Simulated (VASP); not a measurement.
Output of a VASP run:

**OSZICAR**
```
       N       E                     dE             d eps       ncg     rms          rms(c)
DAV:   1     0.763359040233E+02    0.76336E+02   -0.89922E+03  2588   0.902E+02
DAV:   2    -0.107420697908E+02   -0.87078E+02   -0.82887E+02  2212   0.233E+02
DAV:   3    -0.134997075504E+02   -0.27576E+01   -0.27444E+01  2639   0.491E+01
DAV:   4    -0.135369105491E+02   -0.37203E-01   -0.37201E-01  2311   0.571E+00
DAV:   5    -0.135381368460E+02   -0.12263E-02   -0.12263E-02  2851   0.105E+00    0.101E+01
DAV:   6    -0.144006323676E+02   -0.86250E+00   -0.15798E+01  2107   0.507E+01    0.199E+01
DAV:   7    -0.122146589814E+02    0.21860E+01   -0.81430E+00  2121   0.386E+01    0.637E+00
DAV:   8    -0.122889631844E+02   -0.74304E-01   -0.33767E-01  2163   0.515E+00    0.329E+00
DAV:   9    -0.122763063083E+02    0.12657E-01   -0.21619E-01  2247   0.512E+00    0.131E+00
DAV:  10    -0.122797650365E+02   -0.34587E-02   -0.34438E-02  2408   0.119E+00    0.106E+00
DAV:  11    -0.122823975978E+02   -0.26326E-02   -0.27476E-03  2331   0.553E-01    0.652E-01
DAV:  12    -0.122831275089E+02   -0.72991E-03   -0.32445E-03  2247   0.655E-01    0.186E-01
DAV:  13    -0.122831938203E+02   -0.66311E-04   -0.93117E-04  2478   0.267E-01    0.457E-02
DAV:  14    -0.122831985480E+02   -0.47278E-05   -0.73940E-05  2464   0.597E-02    0.341E-02
DAV:  15    -0.122831980976E+02    0.45040E-06   -0.13665E-05  2338   0.401E-02    0.394E-02
DAV:  16    -0.122832027646E+02   -0.46669E-05   -0.16727E-05  2282   0.499E-02    0.410E-03
DAV:  17    -0.122832029777E+02   -0.21310E-06   -0.16362E-06  1882   0.768E-03
   1 F= -.12283203E+02 E0= -.12283609E+02  d E =0.121885E-02  mag=     4.0046
```

File OUTCAR:
```
------------------------ aborting loop because EDIFF is reached ----------------------------------------
  FORCE on cell =-STRESS in cart. coord.  units (eV):
  Direction    XX          YY          ZZ          XY          YZ          ZX
  --------------------------------------------------------------------------------------
  Total       -0.2337192     -0.2337192     -0.2337192     -0.0000000     -0.0000000      0.0000000
  in kB       -6.2827703     -6.2827703     -6.2827703     -0.0000000     -0.0000000      0.0000000
  external PRESSURE =      -6.2827703 kB  Pullay stress =       0.0000000 kB
  volume of cell :       59.60
      direct lattice vectors                 reciprocal lattice vectors
     0.000000000  3.100330000  3.100330000    -0.161273155  0.161273155  0.161273155
     3.100330000  0.000000000  3.100330000     0.161273155 -0.161273155  0.161273155
     3.100330000  3.100330000  0.000000000     0.161273155  0.161273155 -0.161273155
 POSITION                                       TOTAL-FORCE (eV/Angst)
 -----------------------------------------------------------------------------------
      1.55017      1.55017      1.55017        -0.000000     -0.000000     -0.000000
      0.00000      0.00000      0.00000         0.000000      0.000000      0.000000
 -----------------------------------------------------------------------------------
    total drift:                               -0.000001     -0.000001     -0.000000
  FREE ENERGIE OF THE ION-ELECTRON SYSTEM (eV)
  ---------------------------------------------------
  free  energy   TOTEN  =       -12.2832029777 eV

  energy  without entropy=      -12.2844218288  energy(sigma->0) =      -12.28360926

 total charge

# of ion       s       p       d       tot
------------------------------------------
    1        1.142   1.330   0.022   2.494
    2        0.316   6.187   4.922  11.426
--------------------------------------------------
tot          1.458   7.517   4.944  13.920

 magnetization (x)

# of ion       s       p       d       tot
------------------------------------------
    1        0.002  -0.187   0.012  -0.172
    2        0.062   0.038   3.804   3.904
--------------------------------------------------
tot          0.064  -0.149   3.816   3.731
```
(Selected blocks of OUTCAR.)

File POSCAR:
```
MnSb
1
    0.0000000000     3.1003300000     3.1003300000
    3.1003300000     0.0000000000     3.1003300000
    3.1003300000     3.1003300000     0.0000000000
Sb Mn
1 1
Direct
  0.2500000000   0.2500000000   0.2500000000
  0.0000000000   0.0000000000   0.0000000000
```

### Question
Write an INCAR and KPOINTS that could have produced this output.

### Answer
One answer among several that fit: the input of the run itself, PBE GGA, plane waves, VASP's PBE PAW potentials (set 64).

**INCAR**
```
SYSTEM=MnSb
PREC=Accurate; ENCUT=400; LREAL=F
LASPH=T
EDIFF=1E-6; NELM=100; ALGO=Normal
LMAXMIX=4
ISMEAR=1; SIGMA=0.1
GGA=PE
MAGMOM=0.0 4.0
ISPIN=2
ISIF=2
LWAVE=F; LCHARG=F; LORBIT=10
```

File KPOINTS:
```
Automatic mesh
0
Gamma
9 9 9
0 0 0
```

POTCAR, in this order: Sb Mn_pv (PBE.64 set). Program: vasp_std.

The moments were started parallel, and other spin orders were not tried in this run.

The structure was generated: MnSb was put into the zincblende type (F-43m), which need not be its known phase. The cell was not relaxed at this level.
